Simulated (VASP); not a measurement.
# From one sheet to two: 2H-WTe2 monolayer, part 3 of 5

What are the lattice, gap and band positions of 2H-WTe2 monolayer, and what does a second sheet change?

VASP 6.6.1, plane waves and PAW; the level of theory is named at each step.

So far, gap on the k-mesh (eV): step 2 (relaxing the monolayer) 1.21.

## (6) The slab in a field, field 0.1

Level of this step: PBE with D3(BJ), no spin polarisation; plane waves and PAW (W, Te) (VASP).

The input, INCAR:

```
SYSTEM = Te2W
PREC = Normal
ENCUT = 350
EDIFF = 1E-06
NELM = 120
ISMEAR = 0
SIGMA = 0.03
LREAL = .FALSE.
ALGO = Fast
GGA = PE
IVDW = 12
NBANDS = 15
LASPH = .TRUE.
LORBIT = 11
LWAVE = .FALSE.
LCHARG = .FALSE.
KPAR = 4
IDIPOL = 3
LDIPOL = .TRUE.
DIPOL = 0.5 0.5 0.5
EFIELD = 0.1
```

The input, POSCAR:

```
Te2W
1.0
    3.5010827409      0.0000000000      0.0000000000
   -1.7505413705      3.0320265944      0.0000000000
    0.0000000000      0.0000000000     22.0000000000
W Te
1 2
Direct
    0.3333333333      0.6666666667      0.5000000000
    0.6666666667      0.3333333333      0.4171321142
    0.6666666667      0.3333333333      0.5828678858
```

The input, KPOINTS:

```
Automatic mesh
0
Gamma
12 12 1
0 0 0
```

PAW data sets: W and Te (PBE family, release 64).

Run with:

```console
> mpirun -np 4 vasp_std
```

Output:

```text
[... set-up lines as in an earlier step ...]
 entering main loop
       N       E                     dE             d eps       ncg     rms          rms(c)
DAV:   1     0.936605056242E+02    0.93661E+02   -0.47489E+03   570   0.634E+02
DAV:   2    -0.104197755224E+02   -0.10408E+03   -0.97977E+02   902   0.138E+02
DAV:   3    -0.199582965162E+02   -0.95385E+01   -0.94231E+01   822   0.486E+01
DAV:   4    -0.202095809393E+02   -0.25128E+00   -0.25063E+00   754   0.101E+01
[...]
RMM:  24    -0.194651821899E+02   -0.20977E-05   -0.26084E-06   571   0.812E-03    0.714E-03
RMM:  25    -0.194651853305E+02   -0.31406E-05   -0.92976E-07   492   0.463E-03    0.197E-03
RMM:  26    -0.194651862490E+02   -0.91847E-06   -0.18098E-07   393   0.241E-03
   1 F= -.20638607E+02 E0= -.20638607E+02  d E =-.195726E-19
```

The job ended after 21 s (4 MPI ranks of AMD EPYC 7R43, shared host; peak memory 0.66 GiB; 78 s of CPU time).

Parts of OUTCAR (step 6):

```text
 Edisp (eV)   -1.17342

  Total       0.00341     0.00341    -0.08472    -0.00000    -0.00000    -0.00000
  in kB       0.02336     0.02336    -0.58118    -0.00000    -0.00000    -0.00000
  external pressure =       -0.18 kB  Pullay stress =        0.00 kB

 POSITION                                       TOTAL-FORCE (eV/Angst)
 -----------------------------------------------------------------------------------
     -0.00000      2.02135     11.00000        -0.000000     -0.000000      0.013926
      1.75054      1.01068      9.17691        -0.000000     -0.000000     -0.002829
      1.75054      1.01068     12.82309         0.000000      0.000000     -0.011097
 -----------------------------------------------------------------------------------
    total drift:                               -0.000000      0.000000     -0.000109

  FREE ENERGIE OF THE ION-ELECTRON SYSTEM (eV)
  ---------------------------------------------------
  free  energy   TOTEN  =       -20.6386071666 eV

  energy  without entropy=      -20.6386071666  energy(sigma->0) =      -20.63860717

[... 2 parts as in an earlier step ...]

[... 1 further part left out ...]
[key lines of the parts left out:]
E-fermi :  -0.6787
```

Numbers from this step:

```yaml
dipole_moment: 0, 0, 0.03707 e·Å
```

Energy at zero smearing: -20.63861 eV.

## (7) With spin-orbit coupling

This step: PBE with D3(BJ), spin-orbit coupling, no spin polarisation; plane waves and PAW (W, Te) (VASP 6.6.1).

For heavy elements spin-orbit coupling shifts the highest filled levels.

Changes to INCAR since step 6:

```diff
@@ -11,5 +11,9 @@
 IVDW = 12
-NBANDS = 15
+LNONCOLLINEAR = .TRUE.
+MAGMOM = 0 0 0 0 0 0 0 0 0
+NBANDS = 30
+GGA_COMPAT = .FALSE.
 LASPH = .TRUE.
-LORBIT = 11
+LSORBIT = .TRUE.
+LMAXMIX = 4
 LWAVE = .FALSE.
@@ -20,2 +24 @@
 DIPOL = 0.5 0.5 0.5
-EFIELD = 0.1
```

POSCAR is that of step 6.

KPOINTS is that of step 6.

The input, KPOINTS_OPT:

```
Line mode
14
Line-mode
Reciprocal
  0.00000000   0.00000000   0.00000000 GAMMA
  0.50000000   0.00000000   0.00000000 M

  0.50000000   0.00000000   0.00000000 M
  0.33333333   0.33333333   0.00000000 K

  0.33333333   0.33333333   0.00000000 K
  0.00000000   0.00000000   0.00000000 GAMMA
```

Run with:

```console
> mpirun -np 4 vasp_ncl
```

Output:

```text
[... set-up lines as in an earlier step ...]
 entering main loop
       N       E                     dE             d eps       ncg     rms          rms(c)
DAV:   1     0.957315667987E+02    0.95732E+02   -0.45878E+03  1892   0.634E+02
DAV:   2    -0.850508512145E+01   -0.10424E+03   -0.98180E+02  2784   0.143E+02
DAV:   3    -0.201217728281E+02   -0.11617E+02   -0.11439E+02  2544   0.524E+01
DAV:   4    -0.205401722792E+02   -0.41840E+00   -0.41632E+00  2674   0.120E+01
DAV:   5    -0.205486836155E+02   -0.85113E-02   -0.85095E-02  2606   0.178E+00    0.205E+01
RMM:   6    -0.200210918433E+02    0.52759E+00   -0.11183E+00  2009   0.565E+00    0.912E+00
RMM:   7    -0.198569747203E+02    0.16412E+00   -0.47972E-01  2034   0.376E+00    0.574E+00
RMM:   8    -0.198303113704E+02    0.26663E-01   -0.20567E-01  2182   0.265E+00    0.576E-01
RMM:   9    -0.198324573305E+02   -0.21460E-02   -0.38630E-02  2368   0.137E+00    0.677E-01
RMM:  10    -0.198323470346E+02    0.11030E-03   -0.72003E-03  2517   0.467E-01    0.492E-01
RMM:  11    -0.198311068027E+02    0.12402E-02   -0.68387E-03  2076   0.510E-01    0.702E-01
RMM:  12    -0.198310307467E+02    0.76056E-04   -0.30396E-03  2157   0.291E-01    0.329E-01
RMM:  13    -0.198304462469E+02    0.58450E-03   -0.74828E-04  2151   0.165E-01    0.131E-01
RMM:  14    -0.198303806093E+02    0.65638E-04   -0.60690E-04  2221   0.110E-01    0.507E-02
RMM:  15    -0.198304929353E+02   -0.11233E-03   -0.47719E-04  2330   0.871E-02    0.303E-02
RMM:  16    -0.198305470531E+02   -0.54118E-04   -0.43716E-05  2444   0.436E-02    0.138E-02
RMM:  17    -0.198307094481E+02   -0.16240E-03   -0.27618E-05  2356   0.231E-02    0.194E-02
RMM:  18    -0.198307719252E+02   -0.62477E-04   -0.10117E-05  2384   0.132E-02    0.182E-02
RMM:  19    -0.198308002609E+02   -0.28336E-04   -0.37655E-06  2197   0.102E-02    0.697E-03
RMM:  20    -0.198308394341E+02   -0.39173E-04   -0.31917E-06  2219   0.769E-03    0.134E-03
RMM:  21    -0.198308531822E+02   -0.13748E-04   -0.83341E-07  1940   0.390E-03    0.127E-03
RMM:  22    -0.198308581095E+02   -0.49273E-05   -0.27783E-07  1686   0.218E-03    0.715E-04
RMM:  23    -0.198308605479E+02   -0.24384E-05   -0.20246E-07  1622   0.196E-03    0.623E-04
RMM:  24    -0.198308616277E+02   -0.10798E-05   -0.71193E-08  1330   0.133E-03    0.449E-04
RMM:  25    -0.198308618026E+02   -0.17495E-06   -0.22444E-08   875   0.916E-04
   1 F= -.21004283E+02 E0= -.21004283E+02  d E =-.203551E-11  mag=     0.0000    -0.0000    -0.0000
 Start KPOINTS_OPT (optional k-point list driver)
k-point batch [1-31\42]
       N       E                     dE             ncg
DAV:   1     0.495043687841E+03   -0.11445E+05     1860
DAV:   2    -0.268239754959E+04   -0.31774E+04     2750
DAV:   3    -0.305901187255E+04   -0.37661E+03     2512
DAV:   4    -0.307365614197E+04   -0.14644E+02     2786
DAV:   5    -0.307386108085E+04   -0.20494E+00     2472
DAV:   6    -0.307386719008E+04   -0.61092E-02     2600
DAV:   7    -0.307386737971E+04   -0.18963E-03     2480
DAV:   8    -0.307386738789E+04   -0.81748E-05     2226
DAV:   9    -0.307386738830E+04   -0.41195E-06     1672
k-point batch [32-42\42]
       N       E                     dE             ncg
DAV:   1     0.105642721664E+05   -0.19709E+04      676
DAV:   2     0.954378274012E+04   -0.10205E+04      968
DAV:   3     0.939869430300E+04   -0.14509E+03      904
DAV:   4     0.939316194580E+04   -0.55324E+01      998
DAV:   5     0.939305031931E+04   -0.11163E+00      900
DAV:   6     0.939304649541E+04   -0.38239E-02      966
DAV:   7     0.939304638164E+04   -0.11378E-03      922
DAV:   8     0.939304637678E+04   -0.48575E-05      844
DAV:   9     0.939304637656E+04   -0.22255E-06      588
```

Run time: 1.9 min. Hardware: 4 MPI ranks; peak memory 2 GiB.

From OUTCAR (step 7):

```text
   k-points           NKPTS =     31   k-points in BZ     NKDIM =     31   number of bands    NBANDS=     30

   NELECT =      18.0000    total number of electrons

 dipolmoment           0.000000      0.000000     -0.000000 electrons x Angstroem

 E-fermi :  -0.4631

 k-point     1 :       0.0000    0.0000    0.0000
  band No.  band energies     occupation
    ...
     14      -2.0753      1.00000
     15      -1.4480      1.00000
     16      -1.4480      1.00000
     17      -1.3076      1.00000
     18      -1.3076      1.00000
     19       2.0261      0.00000
     20       2.0261      0.00000
     21       2.4043      0.00000
     22       2.4043      0.00000
     23       2.6947      0.00000
    ...

 Edisp (eV)   -1.17342

  Total       0.04279     0.04279    -0.00711    -0.00000     0.00000    -0.00000
  in kB       0.29355     0.29355    -0.04876    -0.00000     0.00000    -0.00000
  external pressure =        0.18 kB  Pullay stress =        0.00 kB

 POSITION                                       TOTAL-FORCE (eV/Angst)
 -----------------------------------------------------------------------------------
     -0.00000      2.02135     11.00000         0.000000      0.000000      0.000000
      1.75054      1.01068      9.17691        -0.000000     -0.000000     -0.017861
      1.75054      1.01068     12.82309        -0.000000      0.000000      0.017861
 -----------------------------------------------------------------------------------
    total drift:                                0.000000     -0.000000      0.000000

  FREE ENERGIE OF THE ION-ELECTRON SYSTEM (eV)
  ---------------------------------------------------
  free  energy   TOTEN  =       -21.0042827202 eV

  energy  without entropy=      -21.0042827202  energy(sigma->0) =      -21.00428272

 vacuum level on the upper side and lower side of the slab         3.720         3.720

 Spin-Orbit-Coupling matrix elements
 Ion:    1  E_soc:     -0.3424952
 Ion:    2  E_soc:     -0.1997429
 Ion:    3  E_soc:     -0.1997429

[... 6 parts as in an earlier step ...]

[... 9 further parts left out ...]
```

This step gave:

```
electronic cycles                 : 25
free energy (TOTEN)               : -21.00 eV
Fermi energy                      : -0.4631 eV
least gap on mesh and path        : 0.8858 eV
least direct gap on mesh and path : 0.8858 eV
dipole moment                     : 0, 0, 0 e·Å
```

On-site spin-orbit energy by atom:

```csv
atom,on-site spin-orbit energy (eV)
W1,-0.342
Te2,-0.200
Te3,-0.200
```

Electronic bands along the path, in eV, zero at the valence-band top; v1 is the highest filled band, c1 the lowest empty one:

```csv
point,v4,v3,v2,v1,c1,c2,c3,c4
Γ,-0.86,-0.86,-0.72,-0.72,2.62,2.62,2.99,2.99
0.54 of the way,-1.33,-1.33,-1.09,-1.09,1.30,1.30,1.95,1.95
M,-1.29,-1.29,-0.61,-0.61,1.50,1.50,1.92,1.92
0.54 of the way,-2.12,-2.12,-0.71,-0.33,1.30,1.48,1.93,2.21
K,-2.27,-2.19,-0.47,0.00,0.89,0.95,1.77,1.79
0.54 of the way,-1.54,-1.10,-0.96,-0.75,1.16,1.17,1.78,1.81
Γ,-0.86,-0.86,-0.72,-0.72,2.62,2.62,2.99,2.99
```

The path shows a direct gap of 0.89 eV (valence top at K, conduction bottom at K).

## (8) A rigid stacking

This step: PBE with D3(BJ), no spin polarisation; plane waves and PAW (W, Te) (VASP 6.6.1).

System of this step: bilayer of 2H-WTe2 monolayer. The cell holds 6 atoms: 2 W and 4 Te. Cell: a = 3.501 Å, b = 3.501 Å, c = 27.392 Å, α = 90.0°, β = 90.0°, γ = 120.0°. upper sheet same orientation, shifted by (0.00, 0.00). Vacuum lies along c.

Two rigid sheets are set at a typed distance in several high-symmetry stackings, to find where to start. The upper sheet is shifted or turned in the plane and never flipped over.

The input, INCAR:

```
SYSTEM = Te2W
PREC = Normal
ENCUT = 350
EDIFF = 1E-05
NELM = 120
ISMEAR = 0
SIGMA = 0.03
LREAL = .FALSE.
ALGO = Fast
GGA = PE
IVDW = 12
NBANDS = 24
LASPH = .TRUE.
LORBIT = 11
LWAVE = .FALSE.
LCHARG = .FALSE.
KPAR = 4
IDIPOL = 3
LDIPOL = .TRUE.
DIPOL = 0.5 0.5 0.5
```

The input, POSCAR:

```
Te2W
1.0
    3.5010827409      0.0000000000      0.0000000000
   -1.7505413705      3.0320265944      0.0000000000
    0.0000000000      0.0000000000     27.3923739504
W Te
2 4
Direct
    0.3333333300      0.6666666700      0.3768601300
    0.3333333300      0.6666666700      0.6231398700
    0.6666666700      0.3333333300      0.3103053400
    0.6666666700      0.3333333300      0.4434149100
    0.6666666700      0.3333333300      0.5565850900
    0.6666666700      0.3333333300      0.6896946600
```

KPOINTS is that of step 7.

Run with:

```console
> mpirun -np 4 vasp_std
```

Output:

```text
[banner, memory and clock lines left out]
running    4 mpi-ranks, on    1 nodes
 distrk:  each k-point on    1 cores,    4 groups
 distr:  one band on    1 cores,    1 groups

 POSCAR found type information on POSCAR W Te
 POSCAR found :  2 types and       6 ions
 LDA part: xc-table for (Slater+PW92), standard interpolation
 POSCAR, INCAR and KPOINTS ok, starting setup
 FFT: planning ... GRIDC
 FFT: planning ... GRID_SOFT
 FFT: planning ... GRID
 WAVECAR not read
 entering main loop
       N       E                     dE             d eps       ncg     rms          rms(c)
DAV:   1     0.186985133224E+03    0.18699E+03   -0.10273E+04   912   0.844E+02
DAV:   2    -0.199746291462E+02   -0.20696E+03   -0.20136E+03  1344   0.185E+02
DAV:   3    -0.388854530907E+02   -0.18911E+02   -0.18751E+02  1200   0.612E+01
DAV:   4    -0.396407170366E+02   -0.75526E+00   -0.75271E+00  1480   0.136E+01
DAV:   5    -0.396517731002E+02   -0.11056E-01   -0.11050E-01  1328   0.188E+00    0.293E+01
RMM:   6    -0.385138566835E+02    0.11379E+01   -0.34832E+00   980   0.800E+00    0.126E+01
RMM:   7    -0.381896271909E+02    0.32423E+00   -0.15899E+00   968   0.536E+00    0.529E+00
RMM:   8    -0.381913662604E+02   -0.17391E-02   -0.46193E-01  1078   0.330E+00    0.980E-01
RMM:   9    -0.381875785895E+02    0.37877E-02   -0.79875E-02  1088   0.177E+00    0.977E-01
RMM:  10    -0.381896406907E+02   -0.20621E-02   -0.24549E-02  1315   0.589E-01    0.694E-01
RMM:  11    -0.381894931479E+02    0.14754E-03   -0.46552E-03  1129   0.343E-01    0.560E-01
RMM:  12    -0.381893014428E+02    0.19171E-03   -0.18156E-03  1172   0.185E-01    0.141E-01
RMM:  13    -0.381893419722E+02   -0.40529E-04   -0.45866E-04  1301   0.850E-02    0.828E-02
RMM:  14    -0.381894109418E+02   -0.68970E-04   -0.26643E-04  1152   0.643E-02    0.150E-02
RMM:  15    -0.381894515639E+02   -0.40622E-04   -0.53818E-05   969   0.344E-02    0.892E-03
RMM:  16    -0.381895314217E+02   -0.79858E-04   -0.31133E-05   828   0.215E-02    0.225E-02
RMM:  17    -0.381895535639E+02   -0.22142E-04   -0.10830E-05   710   0.131E-02    0.173E-02
RMM:  18    -0.381895699486E+02   -0.16385E-04   -0.46521E-06   647   0.958E-03    0.689E-03
RMM:  19    -0.381895823216E+02   -0.12373E-04   -0.35897E-06   631   0.753E-03    0.334E-03
RMM:  20    -0.381895884728E+02   -0.61512E-05   -0.18034E-06   505   0.620E-03
   1 F= -.41024505E+02 E0= -.41024505E+02  d E =-.117196E-18
```

Run time: 22 s. Hardware: 4 MPI ranks; peak memory 0.79 GiB.

OUTCAR, selected parts (step 8):

```text
   k-points           NKPTS =     19   k-points in BZ     NKDIM =     19   number of bands    NBANDS=     24

   ENCUT  =  350.0 eV  25.72 Ry    5.07 a.u.   5.34  5.34 41.78*2*pi/ulx,y,z

   NELECT =      36.0000    total number of electrons

 E-fermi :   1.9962

 k-point     1 :       0.0000    0.0000    0.0000
  band No.  band energies     occupation
    ...
     14       0.5635      2.00000
     15       0.6003      2.00000
     16       0.6195      2.00000
     17       0.6195      2.00000
     18       1.8028      2.00000
     19       4.2967      0.00000
     20       4.2967      0.00000
     21       4.7455      0.00000
     22       4.7473      0.00000
     23       4.8349      0.00000
    ...

 Edisp (eV)   -2.83492

  Total       0.08719     0.08719     6.09544    -0.00000     0.00000     0.00000
  in kB       0.48041     0.48041    33.58542    -0.00000     0.00000     0.00000
  external pressure =       11.52 kB  Pullay stress =        0.00 kB

 POSITION                                       TOTAL-FORCE (eV/Angst)
 -----------------------------------------------------------------------------------
     -0.00000      2.02135     10.32309        -0.000000     -0.000000     -0.247433
     -0.00000      2.02135     17.06928        -0.000000     -0.000000      0.247433
      1.75054      1.01068      8.50000         0.000000     -0.000000      0.000164
      1.75054      1.01068     12.14619        -0.000000      0.000000     -1.469687
      1.75054      1.01068     15.24619        -0.000000     -0.000000      1.469687
      1.75054      1.01068     18.89237         0.000000     -0.000000     -0.000164
 -----------------------------------------------------------------------------------
    total drift:                               -0.000019      0.000011     -0.000000

  FREE ENERGIE OF THE ION-ELECTRON SYSTEM (eV)
  ---------------------------------------------------
  free  energy   TOTEN  =       -41.0245047382 eV

  energy  without entropy=      -41.0245047382  energy(sigma->0) =      -41.02450474

 vacuum level on the upper side and lower side of the slab         5.823         5.823

[... 2 parts as in an earlier step ...]

[... 14 further parts left out ...]
```

This step gave:

| Item | Value |
| --- | --- |
| electronic cycles | 20 |
| electrons | 36 |
| free energy (TOTEN) | -41.02 eV |
| Fermi energy | 1.996 eV |
| gap on the k-mesh | 0.5944 eV |
| least direct gap on the k-mesh | 1.109 eV |

Force by atom:

```csv
atom,x (eV/Å),y (eV/Å),z (eV/Å),size
W1,0.00,0.00,-0.25,0.25
W2,0.00,0.00,0.25,0.25
Te3,0.00,0.00,0.00,0.00
Te4,0.00,0.00,-1.47,1.47
Te5,0.00,0.00,1.47,1.47
Te6,0.00,0.00,0.00,0.00
```

Energy at zero smearing: -41.02450 eV.

## (9) A rigid stacking

INCAR is that of step 8.

The input, POSCAR:

```
Te2W
1.0
    3.5010827409      0.0000000000      0.0000000000
   -1.7505413705      3.0320265944      0.0000000000
    0.0000000000      0.0000000000     27.3923739504
W Te
2 4
Direct
    0.3333333300      0.6666666700      0.3768601300
    0.6666666700      0.3333333300      0.6231398700
    0.6666666700      0.3333333300      0.3103053400
    0.6666666700      0.3333333300      0.4434149100
    0.0000000000      1.0000000000      0.5565850900
    0.0000000000      1.0000000000      0.6896946600
```

KPOINTS is that of step 8.

Run with:

```console
> mpirun -np 4 vasp_std
```

Output:

```text
[... set-up lines as in an earlier step ...]
 entering main loop
       N       E                     dE             d eps       ncg     rms          rms(c)
DAV:   1     0.186747804359E+03    0.18675E+03   -0.10257E+04   912   0.844E+02
DAV:   2    -0.213833657679E+02   -0.20813E+03   -0.20320E+03  1384   0.185E+02
DAV:   3    -0.395245066349E+02   -0.18141E+02   -0.17992E+02  1176   0.604E+01
DAV:   4    -0.402350960327E+02   -0.71059E+00   -0.70834E+00  1464   0.131E+01
[...]
RMM:  15    -0.388173368412E+02   -0.24993E-04   -0.32908E-05   876   0.256E-02    0.199E-01
RMM:  16    -0.388174314558E+02   -0.94615E-04   -0.14461E-04  1179   0.417E-02    0.731E-02
RMM:  17    -0.388174225165E+02    0.89393E-05   -0.22609E-05   748   0.241E-02
   1 F= -.41650428E+02 E0= -.41650428E+02  d E =-.611858E-12
```

Run time: 19 s. Hardware: 4 MPI ranks; peak memory 0.79 GiB; 72 s of CPU time.

OUTCAR, selected parts (step 9):

```text
 Edisp (eV)   -2.83301

  Total      -0.02011    -0.02011     0.04128     0.00000     0.00000    -0.00000
  in kB      -0.11083    -0.11083     0.22744     0.00000     0.00000    -0.00000
  external pressure =        0.00 kB  Pullay stress =        0.00 kB

 POSITION                                       TOTAL-FORCE (eV/Angst)
 -----------------------------------------------------------------------------------
     -0.00000      2.02135     10.32309        -0.000000      0.000000      0.048881
      1.75054      1.01068     17.06928         0.000000     -0.000000      0.052764
      1.75054      1.01068      8.50000        -0.000000     -0.000000      0.005921
      1.75054      1.01068     12.14619         0.000000      0.000000     -0.173118
      0.00000      0.00000     15.24619         0.000000      0.000000      0.101630
      0.00000      0.00000     18.89237        -0.000000      0.000000     -0.036077
 -----------------------------------------------------------------------------------
    total drift:                               -0.000009      0.000006      0.000351

  FREE ENERGIE OF THE ION-ELECTRON SYSTEM (eV)
  ---------------------------------------------------
  free  energy   TOTEN  =       -41.6504283906 eV

  energy  without entropy=      -41.6504283906  energy(sigma->0) =      -41.65042839

[... 2 parts as in an earlier step ...]

[... 1 further part left out ...]
[key lines of the parts left out:]
E-fermi :   1.7319
```

Energy at zero smearing: -41.65043 eV.

[end of part 3 of 5]

[Lines on the potential files, build, host, timing and source positions are cut from VASP's logs without a mark.]

[Logs are printed without paths, hosts, clocks, repeated set-up lines and the standing remarks that a program may print on its own settings, such as how far it seeks lower states.]

[Hosts, paths, dates, database ids (printed as entryN), source tags and the programs' standing remarks are cut or masked in the printed files.]

[Runs that stopped without an error message from VASP are left out.]

[In band tables of VASP the shares of atoms and orbitals are scaled to a sum of 1 inside the atoms' spheres.]
